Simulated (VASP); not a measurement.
# Ti₄Al₁₁: nudged elastic band

Ti₄Al₁₁, defect, 15 atoms in the cell. PBE, nudged elastic band; PAW potentials Ti_sv, Al (PBE set).

Path: a Al atom hops into a neighbouring Al vacancy; Moving images: 3; Length of the hop (Å): 2.703.

## Input

INCAR.step1:
```
PREC = Normal
ENCUT = 300
EDIFF = 1E-6
ISMEAR = 1
SIGMA = 0.1
LREAL = False
LASPH = True
NELM = 100
ALGO = Normal
LWAVE = False
LCHARG = False
IBRION = 2
NSW = 100
ISIF = 2
EDIFFG = -0.02
POTIM = 0.5
KPAR = 6
```

INCAR.step3:
```
PREC = Normal
ENCUT = 300
EDIFF = 1E-6
ISMEAR = 1
SIGMA = 0.1
LREAL = False
LASPH = True
NELM = 100
ALGO = Normal
LWAVE = False
LCHARG = False
IBRION = 1
POTIM = 0.3
NSW = 100
EDIFFG = -0.05
SPRING = -5
IMAGES = 3
KPAR = 2
```

KPOINTS:
```
k-points
0
Gamma
  5 5 5
```

00/POSCAR:
```
Ti4Al11
1.0
    0.0000000000      0.0000000000      8.5613375894
    3.8222135426     -3.8222135426      0.0000000000
    3.8222135426      3.8222135426     -8.5613375894
Ti Al
4 11
Direct
    0.9953018593      0.9953463306      0.9953463306
    0.0046981407      0.9953463306      0.5046536694
    0.4953908019      0.5046536694      0.9953463306
    0.5046091981      0.5046536694      0.5046536694
    0.5000000000      0.2500000000      0.7500000000
    0.0000000000      0.7500000000      0.2500000000
    0.0000000000      0.7500000000      0.7500000000
    0.5000000000      0.7500000000      0.2500000000
    0.5000000000      0.7500000000      0.7500000000
    0.0000000000      0.2500000000      0.2500000000
    0.0000000000      0.2500000000      0.7500000000
    0.4980293796      0.0039897079      0.0039897079
    0.5019706204      0.0039897079      0.4960102921
    0.0099500363      0.4960102921      0.0039897079
    0.9900499637      0.4960102921      0.4960102921
```

01/POSCAR:
```
Ti4Al11
1.0
    0.0000000000      0.0000000000      8.5613375894
    3.8222135426     -3.8222135426      0.0000000000
    3.8222135426      3.8222135426     -8.5613375894
Ti Al
4 11
Direct
    0.9960609760      1.0058201150      0.9957275524
    0.0039390304      1.0058202874      0.5042722853
    0.4953492516      0.5104323055      0.9942520206
    0.5046504334      0.5104317392      0.5057489416
    0.5000023390      0.2585851926      0.7500012035
    0.0000077907      0.7587129780      0.2499999170
    0.0001066525      0.7589573384      0.7501066754
    0.4998502767      0.6333836076      0.2498705033
    0.5000060373      0.7587331522      0.7500030297
    0.0000079203      0.2585968652      0.2499999001
    0.0000329798      0.2583956720      0.7500330069
    0.4980660528      0.0099767726      0.0044205620
    0.5019338649      0.0099767884      0.4955794854
    0.0073978686      0.5060889630      0.0027110898
    0.9926040459      0.5060882228      0.4972895204
```

02/POSCAR:
```
Ti4Al11
1.0
    0.0000000000      0.0000000000      8.5613375894
    3.8222135426     -3.8222135426      0.0000000000
    3.8222135426      3.8222135426     -8.5613375894
Ti Al
4 11
Direct
    0.9958952877      1.0162131073      0.9956341948
    0.0041045643      1.0162131082      0.5043658950
    0.4953198342      0.5168689392      0.9935340189
    0.5046797705      0.5168685833      0.5064653562
    0.4999985060      0.2667367471      0.7499965182
    0.0000086619      0.7669356009      0.2500000682
    0.0000869188      0.7673278197      0.7500870094
    0.4999768192      0.5166684468      0.2499999288
    0.5000069803      0.7669570459      0.7500034967
    0.0000047782      0.2667582110      0.2499999357
   -0.0000871431      0.2663632656      0.7499129548
    0.4980757660      0.0160791371      0.0043592023
    0.5019239121      0.0160795274      0.4956407110
    0.0056261027      0.5169652396      0.0018248729
    0.9943749058      0.5169652209      0.4981758371
```

03/POSCAR:
```
Ti4Al11
1.0
    0.0000000000      0.0000000000      8.5613375894
    3.8222135426     -3.8222135426      0.0000000000
    3.8222135426      3.8222135426     -8.5613375894
Ti Al
4 11
Direct
    0.9960633579      1.0274939982      0.9957291541
    0.0039366996      1.0274939756      0.5042712616
    0.4953499729      0.5229109309      0.9942526876
    0.5046506143      0.5229108317      0.5057470151
    0.4999939115      0.2746062773      0.7499969888
   -0.0000081286      0.7747425651      0.2500001090
   -0.0000181084      0.7749437189      0.7499818535
    0.5001637128      0.3999542070      0.2501433143
    0.4999976092      0.7747542368      0.7499988187
   -0.0000079985      0.2746264516      0.2500000926
   -0.0001059511      0.2743820544      0.7498940261
    0.4980701846      0.0233353891      0.0044207968
    0.5019303490      0.0233351949      0.4955794265
    0.0073931933      0.5272551838      0.0027111127
    0.9926061005      0.5272549846      0.4972890353
```

04/POSCAR:
```
Ti4Al11
1.0
    0.0000000000      0.0000000000      8.5613375894
    3.8222135426     -3.8222135426      0.0000000000
    3.8222135426      3.8222135426     -8.5613375894
Ti Al
4 11
Direct
    0.9953068726      1.0379841729      0.9953491604
    0.0046931274      1.0379841729      0.5046508396
    0.4953914483      0.5286824938      0.9953491604
    0.5046085517      0.5286824938      0.5046508396
    0.5000000000      0.2833333333      0.7500000000
    0.0000000000      0.7833333333      0.2500000000
    0.0000000000      0.7833333333      0.7500000000
    0.5000000000      0.2833333333      0.2500000000
    0.5000000000      0.7833333333      0.7500000000
    0.0000000000      0.2833333333      0.2500000000
    0.0000000000      0.2833333333      0.7500000000
    0.4980374666      0.0293431603      0.0039901730
    0.5019625334      0.0293431603      0.4960098270
    0.0099428794      0.5373235063      0.0039901730
    0.9900571206      0.5373235063      0.4960098270
```

POSCAR.step1:
```
Ti4Al11
1.0
    0.0000000000      0.0000000000      8.5613375894
    3.8222135426     -3.8222135426      0.0000000000
    3.8222135426      3.8222135426     -8.5613375894
Ti Al
4 11
Direct
    0.0000000000      0.0000000000      0.0000000000
    0.0000000000      0.0000000000      0.5000000000
    0.5000000000      0.5000000000      0.0000000000
    0.5000000000      0.5000000000      0.5000000000
    0.5000000000      0.2500000000      0.7500000000
    0.0000000000      0.7500000000      0.2500000000
    0.0000000000      0.7500000000      0.7500000000
    0.5000000000      0.7500000000      0.2500000000
    0.5000000000      0.7500000000      0.7500000000
    0.0000000000      0.2500000000      0.2500000000
    0.0000000000      0.2500000000      0.7500000000
    0.5000000000      0.0000000000      0.0000000000
    0.5000000000      0.0000000000      0.5000000000
    0.0000000000      0.5000000000      0.0000000000
    0.0000000000      0.5000000000      0.5000000000
```

POSCAR.step2:
```
Ti4Al11
1.0
    0.0000000000      0.0000000000      8.5613375894
    3.8222135426     -3.8222135426      0.0000000000
    3.8222135426      3.8222135426     -8.5613375894
Ti Al
4 11
Direct
    0.0000000000      0.0000000000      0.0000000000
    0.0000000000      0.0000000000      0.5000000000
    0.5000000000      0.5000000000      0.0000000000
    0.5000000000      0.5000000000      0.5000000000
    0.5000000000      0.2500000000      0.7500000000
    0.0000000000      0.7500000000      0.2500000000
    0.0000000000      0.7500000000      0.7500000000
    0.5000000000      1.2500000000      0.2500000000
    0.5000000000      0.7500000000      0.7500000000
    0.0000000000      0.2500000000      0.2500000000
    0.0000000000      0.2500000000      0.7500000000
    0.5000000000      0.0000000000      0.0000000000
    0.5000000000      0.0000000000      0.5000000000
    0.0000000000      0.5000000000      0.0000000000
    0.0000000000      0.5000000000      0.5000000000
```

Commands (each step's output is kept before the next begins):
```
cat potpaw_PBE.64/Ti_sv/POTCAR potpaw_PBE.64/Al/POTCAR > POTCAR
cp INCAR.step1 INCAR
cp POSCAR.step1 POSCAR
mpirun -np 6 vasp_std > vasp.out
cp POSCAR.step2 POSCAR
mpirun -np 6 vasp_std > vasp.out
# 00 and 04 hold the relaxed ends; the images between are interpolated (pair-distance (IDPP))
cp INCAR.step3 INCAR
mpirun -np 6 vasp_std > vasp.out
```

## Result

- Barrier (eV): 0.280
- Barrier of the reverse step (eV): 0.280
- Energy of the second end over the first (eV): 0.000
- Top of the path (share of its length): 0.50
- Length of the path (Å): 2.71
- Steps of the band: 8
- Ionic steps, all stages: 24
- Electronic steps, all stages: 343

Energy along the relaxed band:

| Image | Distance along the path (Å) | Energy above the first end (eV) | Slope along the path (eV/Å) | Largest force across the path (eV/Å) |
|---|---|---|---|---|
| 0 | 0.000 | 0.000 | relaxed end |  |
| 1 | 0.678 | 0.150 | 0.310 | 0.032 |
| 2 | 1.355 | 0.280 | -0.001 | 0.037 |
| 3 | 2.031 | 0.150 | -0.310 | 0.032 |
| 4 | 2.709 | -0.000 | relaxed end |  |

The cell is TiAl3 (16 atoms) with one Al atom missing.

The two ends have the same energy within 0.01 eV.

Limits: the cell holds 15 atoms, so the vacancy or interstitial meets its own images and the barrier isn't that of a lone defect.

VASP 6.6.1 took 1093 s on 6 cores (Intel Xeon Platinum 8259CL @ 2.50GHz (Skylake/Cascade Lake)), a shared host.
